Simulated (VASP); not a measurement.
Here is the system:

```
CELL_PARAMETERS angstrom
      1.50554    -2.60767     0.00000
      1.50554     2.60767     0.00000
      0.00000     0.00000     4.93217
ATOMIC_POSITIONS crystal
  Y  0.33333 0.66667 0.25000
  Y  0.66667 0.33333 0.75000
```

These are PBE GGA, VASP's PBE PAW potentials (set 64) (plane waves; VASP) values and carry that method's errors. Settings: 500 eV cut-off, 14×14×8 Γ-centred mesh, first-order Methfessel-Paxton smearing of 0.10 eV, potentials Y_sv.

Problem. The ions, cell shape and volume at an external pressure of 45.0 GPa are relaxed. What does this cell relax into?

Solution. 
```
CELL_PARAMETERS angstrom
      1.50411    -2.60520     0.00000
      1.50411     2.60520     0.00000
      0.00000     0.00000     4.94703
ATOMIC_POSITIONS crystal
  Y  0.33333 0.66667 0.25000
  Y  0.66667 0.33333 0.75000
```
Space group P6_3/mmc (194), at a tolerance of 0.03 Å.

The compound is Y in the hcp structure. This run relaxes it under an external pressure of 45 GPa, from a cell already compressed to about that pressure, so the cell barely changes. At this pressure real yttrium has left hcp for other close-packed stackings, so the cell is a hypothetical one. Symmetry was kept, so distortions that lower it aren't found.
